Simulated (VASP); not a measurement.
Level of theory: PBE GGA, VASP's PBE PAW potentials (set 64) (plane waves; VASP).

The input files of a VASP run:

### POSCAR
```
Li2Se
1
   -0.0000000000     3.0014893290     3.0014893290
    3.0014893290    -0.0000000000     3.0014893290
    3.0014893290     3.0014893290    -0.0000000000
Li Se
2 1
Direct
  0.2500000000   0.2500000000   0.2500000000
  0.7458354008   0.7458354008   0.7541645992
  0.0000000000   1.0000000000   0.0000000000
```

### INCAR
```
# general
SYSTEM  = Li2Se
PREC    = Accurate
ENCUT   = 600
LREAL   = .FALSE.
LASPH   = .TRUE.

# electronic loop
EDIFF   = 1E-7
NELM    = 100
ALGO    = Normal
LMAXMIX = 4

# smearing
ISMEAR  = 0
SIGMA   = 0.05

# functional
GGA     = PE

# ions
ISIF    = 2

# output
LWAVE   = .FALSE.
LCHARG  = .FALSE.
```

File KPOINTS:
```
Automatic mesh
0
Gamma
8 8 8
0 0 0
```

POTCAR, in this order: Li_sv Se (PBE.64 set). Program: vasp_std.

Question: Predict the energy per atom (σ→0), largest force, band gap (on the k-mesh).

Answer: 
```yaml
energy per atom (σ→0): -3.711 eV/atom
band gap (on the k-mesh): 2.95 eV
largest_force: 0.057 eV/Å
```

### OSZICAR
```
...
DAV:   7    -0.111233592098E+02    0.14003E-01   -0.15748E-01  2562   0.193E+00    0.728E-01
DAV:   8    -0.111312244036E+02   -0.78652E-02   -0.21834E-02  2348   0.103E+00    0.201E-01
DAV:   9    -0.111313397555E+02   -0.11535E-03   -0.15342E-03  2740   0.228E-01    0.960E-02
DAV:  10    -0.111316663969E+02   -0.32664E-03   -0.62918E-04  2074   0.155E-01    0.391E-02
DAV:  11    -0.111316688161E+02   -0.24193E-05   -0.29866E-05  2650   0.400E-02    0.747E-03
DAV:  12    -0.111316738084E+02   -0.49923E-05   -0.84717E-06  2104   0.197E-02    0.158E-03
DAV:  13    -0.111316738716E+02   -0.63198E-07   -0.12687E-07  2958   0.341E-03
   1 F= -.11131674E+02 E0= -.11131674E+02  d E =-.273719E-11
```

The compound is Li2Se in the antifluorite structure. This cell was strained or had an atom moved on purpose.
